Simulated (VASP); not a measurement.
Given:

```yaml
crystal:
  lattice:
    - [3.74485, 0.00000, 0.00000]
    - [0.00000, 3.74485, 0.00000]
    - [0.00000, 0.00000, 3.74485]
  atoms:
    - { symbol: Ga, position: [0.00000, 0.00000, 0.00000] }
    - { symbol: Fe, position: [0.00000, 0.50000, 0.50000] }
    - { symbol: Fe, position: [0.50000, 0.00000, 0.50000] }
    - { symbol: Fe, position: [0.50000, 0.50000, 0.00000] }
```

The numbers are results of r2SCAN meta-GGA, VASP's PBE PAW potentials (set 64) (plane waves; VASP), not measurements. Numerical set-up: 480 eV cut-off, 8×8×8 Γ-centred mesh, first-order Methfessel-Paxton smearing of 0.10 eV, potentials Ga_d Fe.

The run has a spin-polarised start.

**Question.** What does the run give for the cell moment, energy per atom (σ→0), pressure, band gap (on the k-mesh) with the smallest direct gap where there is one?

**Answer.** 
The band gap (on the k-mesh) comes out as none (metal, semimetal or under 0.01 eV) and the cell moment is 7.65 μB. The energy per atom (σ→0) is -13.725 eV/atom. The pressure is -11.10 GPa.

**Question.** Give the moment on each site (PAW-sphere projection).

**Answer.** 
```
site  moment (μB)
----  -----------
Ga1         -0.21
Fe2          2.71
Fe3          2.71
Fe4          2.71
```

The structure comes from a computed database's GaFe3 entry (Pm-3m); how it stands against other phases isn't given here. This cell was strained or had an atom moved on purpose.
